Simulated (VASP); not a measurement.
# CaTlSnH (P1) in VASP: single point with r2SCAN

Aim: the single point of CaTlSnH with r2SCAN.

Program: VASP 6.6.1. These are calculated values, not measurements. Logs are shortened: lines on timing, memory, paths and dates and some standing lists are left out, and cuts for length are marked.

### 1 The structure

The typed cell holds 4 atoms: a = 4.524 Å, b = 4.506 Å, c = 5.146 Å, α = 90.57°, β = 91.36°, γ = 60.54°.

The cell was built by a generator and needn't be a form met in nature.

### 2 Single point, r2SCAN

Input file POSCAR:

```
CaTlSnH
1.0
    2.2844444500      3.9039164600     -0.0539078900
   -2.2669205400      3.8937988800     -0.0226091400
   -0.0354579500     -0.0500470600      5.1457937400
H Sn Tl Ca
1 1 1 1
Direct
    0.6695840000      0.6677680000      0.9642940000
    0.3450130000      0.3187510000      0.4465770000
    0.6563880000      0.6838200000      0.6244430000
    0.0181650000      0.9905370000      0.9966680000
```

Input file INCAR.step1:

```
ALGO = Normal
EDIFF = 1E-4
ENCUT = 520
GGA = PE
ISMEAR = -5
LASPH = True
LCHARG = False
LREAL = False
LWAVE = True
NELM = 100
PREC = Accurate
SIGMA = 0.1
```

Input file INCAR.step2:

```
ALGO = Normal
EDIFF = 1E-6
ENCUT = 520
ISIF = 2
ISMEAR = -1
ISTART = 1
LASPH = True
LCHARG = False
LMIXTAU = True
LORBIT = 11
LREAL = False
LWAVE = False
METAGGA = R2SCAN
NELM = 100
PREC = Accurate
SIGMA = 0.1
```

Input file KPOINTS:

```
Automatic mesh
0
Gamma
  5 5 4
  0.5 0.5 0
```

Potentials or basis: VASP PAW PBE potentials, release 64 (H, Sn_d, Tl_d, Ca_sv).

Run with:

```sh
cat potpaw_PBE.64/H/POTCAR potpaw_PBE.64/Sn_d/POTCAR potpaw_PBE.64/Tl_d/POTCAR potpaw_PBE.64/Ca_sv/POTCAR > POTCAR
cp INCAR.step1 INCAR
mpirun -np 1 vasp_std > vasp.out
cp INCAR.step2 INCAR
mpirun -np 1 vasp_std > vasp.out
```

OUTCAR:

```text
EDIFF = 1E-6
   ENCUT = 520
   ISIF = 2
   ISMEAR = -1
   ISTART = 1
   LASPH = True
   LORBIT = 11
   LREAL = False
   METAGGA = R2SCAN
   NELM = 100
   PREC = Accurate

 ion  position               nearest neighbor table
   1  0.670  0.668  0.964-   3 1.75
   2  0.345  0.319  0.447-   3 2.65   3 2.78   3 2.88   4 3.41
   3  0.656  0.684  0.624-   1 1.75   2 2.65   2 2.78   2 2.88   4 3.19   4 3.21   4 3.32
   4  0.018  0.991  0.997-   3 3.19   3 3.21   3 3.32   2 3.41

  LATTYP: Found a triclinic cell.
 ALAT       =     4.5056752686
 B/A-ratio  =     2.0549060149
 C/A-ratio  =     1.0101668629
 COS(alpha) =     0.0038418340
 COS(beta)  =     0.5011569036
 COS(gamma) =     0.7213845019

  Lattice vectors:

 A1 = (   2.2669205400,  -3.8937988800,   0.0226091400)
 A2 = (   0.0179340400,  -7.7476682800,  -5.0692767100)
 A3 = (   4.5513649900,   0.0101175800,  -0.0312987500)

Analysis of symmetry for initial positions (statically):
=====================================================================
 Subroutine PRICEL returns:
 Original cell was already a primitive cell.

 Routine SETGRP: Setting up the symmetry group for a
 triclinic supercell.

 Subroutine GETGRP returns: Found  1 space group operations
 (whereof  1 operations were pure point group operations)
 out of a pool of  2 trial point group operations.

The static configuration has the point symmetry C_1 .

Analysis of symmetry for dynamics (positions and initial velocities):
=====================================================================
 Subroutine PRICEL returns:
 Original cell was already a primitive cell.

 Routine SETGRP: Setting up the symmetry group for a
 triclinic supercell.

 Subroutine GETGRP returns: Found  1 space group operations
 (whereof  1 operations were pure point group operations)
 out of a pool of  2 trial point group operations.

The dynamic configuration has the point symmetry C_1 .

 Subroutine INISYM returns: Found  1 space group operations
 (whereof  1 operations are pure point group operations),
 and found     1 'primitive' translations

----------------------------------------------------------------------------------------

                                     Primitive cell

  volume of cell :      91.2993

  direct lattice vectors                    reciprocal lattice vectors
     2.284444450  3.903916460 -0.053907890     0.219449206  0.127776553  0.002754883
    -2.266920540  3.893798880 -0.022609140    -0.220002295  0.128734516 -0.000263914
    -0.035457950 -0.050047060  5.145793740     0.001332347  0.001904223  0.194361180

  length of vectors
     4.523511494  4.505675269  5.146159266     0.253953521  0.254899303  0.194375074

  position of ions in fractional coordinates (direct lattice)
     0.669584000  0.667768000  0.964294000
     0.345013000  0.318751000  0.446577000
     0.656388000  0.683820000  0.624443000
     0.018165000  0.990537000  0.996668000

  ion indices of the primitive-cell ions
   primitive index   ion index
                 1           1
                 2           2
                 3           3
                 4           4

----------------------------------------------------------------------------------------

 KPOINTS: Automatic mesh

Automatic generation of k-mesh.
 Grid dimensions read from file:
 generate k-points for:    5    5    4

 Generating k-lattice:

  Cartesian coordinates                     Fractional coordinates (reciprocal lattice)
     0.043889841  0.025555311  0.000550977     0.200000000  0.000000000 -0.000000000
    -0.044000459  0.025746903 -0.000052783    -0.000000000  0.200000000 -0.000000000
     0.000333087  0.000476056  0.048590295     0.000000000  0.000000000  0.250000000

  Length of vectors
     0.050790704  0.050979861  0.048593769

  Shift w.r.t. Gamma in fractional coordinates (k-lattice)
     0.500000000  0.500000000  0.000000000

 Subroutine IBZKPT returns following result:
 ===========================================

 Found     51 irreducible k-points:

 Following reciprocal coordinates:
            Coordinates               Weight
  0.100000  0.100000  0.000000      2.000000
  0.300000  0.100000  0.000000      2.000000
  0.500000  0.100000  0.000000      2.000000
 -0.300000  0.100000 -0.000000      2.000000
 -0.100000  0.100000 -0.000000      2.000000
  0.100000  0.300000 -0.000000      2.000000
[... 16 lines left out ...]
 -0.100000  0.300000  0.250000      2.000000
  0.100000  0.500000  0.250000      2.000000
 [... further k-points ...]
   k-points           NKPTS =     51   k-points in BZ     NKDIM =     51   number of bands    NBANDS=     23
   number of dos      NEDOS =    301   number of ions     NIONS =      4
   total plane-waves  NPLWV =  51840
   dimension x,y,z NGX =    36 NGY =   36 NGZ =   40
   dimension x,y,z NGXF=    72 NGYF=   72 NGZF=   80
   ions per type =               1   1   1   1
   NGX,Y,Z   is equivalent  to a cutoff of  13.23, 13.28, 12.92 a.u.
   NGXF,Y,Z  is equivalent  to a cutoff of  26.46, 26.57, 25.84 a.u.
 SYSTEM =  unknown system
   PREC   = accura    normal or accurate (medium, high low for compatibility)
   ISTART =      1    job   : 0-new  1-cont  2-samecut
   ICHARG =      0    charge: 1-file 2-atom 10-const
   ISPIN  =      1    spin polarized calculation?
   LNONCOLLINEAR =      F non collinear calculations
   LSORBIT =      F    spin-orbit coupling
   LASPH  =      T    aspherical Exc in radial PAW
   ENCUT  =  520.0 eV  38.22 Ry    6.18 a.u.   8.41  8.38  9.57*2*pi/ulx,y,z
   NELM   =    100;   NELMIN=  2; NELMDL=  0     # of ELM steps
   EDIFF  = 0.1E-05   stopping-criterion for ELM
   LREAL  =      F    real-space projection
   EDIFFG = 0.1E-04   stopping-criterion for IOM
   NSW    =      0    number of steps for IOM
   IBRION =     -1    ionic relax: 0-MD 1-quasi-New 2-CG
   NFREE  =      0    steps in history (QN), initial steepest desc. (CG)
   ISIF   =      2    stress and relaxation
   ISYM   =      2    0-nonsym 1-usesym 2-fastsym
   POTIM  = 0.5000    time-step for ionic-motion
   TEBEG  =    0.0;   TEEND  =   0.0 temperature during run
   PSTRESS=    0.0 pullay stress
   NELECT =      38.0000    total number of electrons
   NUPDOWN=      -1.0000    fix difference up-down
   EMIN   =  10.00;   EMAX   =-10.00  energy-range for DOS
   EFERMI =   0.00;   METHOD = LEGACY
   ISMEAR =    -1;   SIGMA  =   0.10  broadening in eV -4-tet -1-fermi 0-gaus
   EFERMI_NEDOS =   21; number of points for ismear=-14 and -15
   IALGO  =     38    algorithm
   IMIX   =      4    mixing-type and parameters
     AMIX     =   0.40;   BMIX     =  1.00
     AMIX_MAG =   1.60;   BMIX_MAG =  1.00
  volume/ion in A,a.u.               =      22.82       154.03
  Fermi-wavevector in a.u.,A,eV,Ry     =   1.222307  2.309825 20.327567  1.494034
  Thomas-Fermi vector in A             =   2.357458
   LORBIT       =     11    0 simple, 1 ext, 2 COOP (PROOUT), +10 PAW based schemes
   METAGGA = R2SCAN    functional components
   LHFCALC =     F    Hartree Fock is set to
   AEXX    =    0.0000 exact exchange contribution
   IVDW    =     0    specifies the selected vdW correction
   LEPSILON=     F    determine dielectric tensor
   LRPA    =     F    only Hartree local field effects (RPA)
 non-spin polarized calculation
  energy-cutoff  :      520.00
  volume of cell :       91.30
 maximum number of plane-waves:      2481
 NGX is ok and might be reduce to    36
   NGX = 17   NGY = 17   NGZ = 19

 number of electron      37.9999998 magnetization

 Free energy of the ion-electron system (eV)
  ---------------------------------------------------
  ext. energy  EPLUGINS =         0.00000000
  ---------------------------------------------------
  free energy    TOTEN  =       -88.91911579 eV

  energy without entropy =      -88.91688738  energy(sigma->0) =      -88.91800158

 E-fermi :   5.9590     XC(G=0): -10.1527

 val. band max:        5.6221654185   @ k =   0.1000   0.1000   0.5000
 cond. band min:       6.3252202364   @ k =   0.5000   0.5000   0.2500
 fundamental gap:      0.7030548179
 Fermi energy:         5.9590262477

 k-point     1 :       0.1000    0.1000    0.0000
  band No.  band energies     occupation
      1     -38.3013      2.00000
      2     -18.4545      2.00000
      3     -18.3972      2.00000
      4     -18.3898      2.00000
      5     -16.2475      2.00000
      6     -16.2228      2.00000
[... 15 lines left out ...]
     22       8.4592      0.00000
     23       8.5712      0.00000

 k-point     2 :       0.3000    0.1000    0.0000
  band No.  band energies     occupation
      1     -38.3007      2.00000
      2     -18.4539      2.00000
      3     -18.4105      2.00000
      4     -18.3918      2.00000
      5     -16.2461      2.00000
      6     -16.2240      2.00000
[... 15 lines left out ...]
     22       8.1493      0.00000
     23       8.5486      0.00000

 k-point     3 :       0.5000    0.1000    0.0000
  band No.  band energies     occupation
      1     -38.3002      2.00000
      2     -18.4533      2.00000
      3     -18.4220      2.00000
      4     -18.3950      2.00000
      5     -16.2466      2.00000
      6     -16.2239      2.00000
[... 15 lines left out ...]
     22       7.9137      0.00000
     23       8.5687      0.00000
[... 495 lines left out ...]
 k-point    23 :      -0.1000    0.3000    0.2500
  band No.  band energies     occupation
      1     -38.3004      2.00000
      2     -18.4550      2.00000
      3     -18.4117      2.00000
      4     -18.3991      2.00000
      5     -16.2522      2.00000
      6     -16.2200      2.00000
[... 15 lines left out ...]
     22       8.2013      0.00000
     23       8.6777      0.00000

 k-point    24 :       0.1000    0.5000    0.2500
  band No.  band energies     occupation
      1     -38.3002      2.00000
      2     -18.4544      2.00000
      3     -18.4147      2.00000
      4     -18.4019      2.00000
      5     -16.2541      2.00000
      6     -16.2191      2.00000
[... 15 lines left out ...]
     22       8.4033      0.00000
     23       9.0546      0.00000

 [... further k-points ...]

------------------------ aborting loop because EDIFF is reached ----------------------------------------

  FORCE on cell =-STRESS in cart. coord.  units (eV):
  Direction    XX          YY          ZZ          XY          YZ          ZX
  --------------------------------------------------------------------------------------
  -------------------------------------------------------------------------------------
  Total        2.2287546      2.0401988      3.0700056     -1.0801326     -0.0230349      0.9933258
  in kB       39.1115910     35.8026950     53.8743944    -18.9548475     -0.4042312     17.4315071
  external PRESSURE =      42.9295601 kB  Pullay stress =       0.0000000 kB

 VOLUME and BASIS-vectors are now :
 -----------------------------------------------------------------------------
  energy-cutoff  :      520.00
  volume of cell :       91.30
      direct lattice vectors                 reciprocal lattice vectors
     2.284444450  3.903916460 -0.053907890     0.219449206  0.127776553  0.002754883
    -2.266920540  3.893798880 -0.022609140    -0.220002295  0.128734516 -0.000263914
    -0.035457950 -0.050047060  5.145793740     0.001332347  0.001904223  0.194361180

 POSITION                                       TOTAL-FORCE (eV/Angst)
 -----------------------------------------------------------------------------------
     -0.01834      5.16589      4.91086         0.083080     -0.007129      1.555760
      0.04975      2.56570      2.27219        -1.149524      0.266727     -0.840255
     -0.07283      5.19389      3.16241         1.183394     -0.273712     -1.081838
     -2.23931      3.87799      5.10527        -0.116951      0.014113      0.366333
 -----------------------------------------------------------------------------------
    total drift:                                0.000030     -0.000268     -0.001518

  FREE ENERGIE OF THE ION-ELECTRON SYSTEM (eV)
  ---------------------------------------------------
  free  energy   TOTEN  =       -88.9191157855 eV

  energy  without entropy=      -88.9168873818  energy(sigma->0) =      -88.91800158

 total charge

# of ion       s       p       d       tot
------------------------------------------
    1        0.531   0.013   0.000   0.545
    2        1.130   1.344   9.951  12.426
    3        1.020   0.898   9.619  11.536
    4        2.020   5.834   0.213   8.067
--------------------------------------------------
tot          4.702   8.090  19.783  32.574
```

Wall time 3.9 min (1 thread of AMD EPYC 9R45 (Zen 5), shared host); peak memory 0.28 GiB.

Results:

| Property | Result |
| --- | --- |
| Free energy | -88.9191 eV |
| Pressure | 4.3 GPa |
| Largest force | 1.627 eV/Å |
| Band gap on the k mesh | 0.70 eV, indirect (least direct gap 1.25 eV) |
| Valence electrons inside the program's atomic spheres | H 0.55; Sn 12.43; Tl 11.54; Ca 8.07 |

Forces on the atoms (eV/Å):
```
H    0.083 -0.007  1.556
Sn  -1.150  0.267 -0.840
Tl   1.183 -0.274 -1.082
Ca  -0.117  0.014  0.366
```

Stress tensor (GPa, compression positive):
```
 3.91 -1.90  1.74
-1.90  3.58 -0.04
 1.74 -0.04  5.39
```

Caveat: the PAW data sets were made with another functional, which shifts forces and pressure a little; spin-orbit coupling is left out, which as a rule narrows the gap of such compounds by several tenths of an eV. r2SCAN opens gaps a little over a GGA but as a rule still falls short of measured ones.
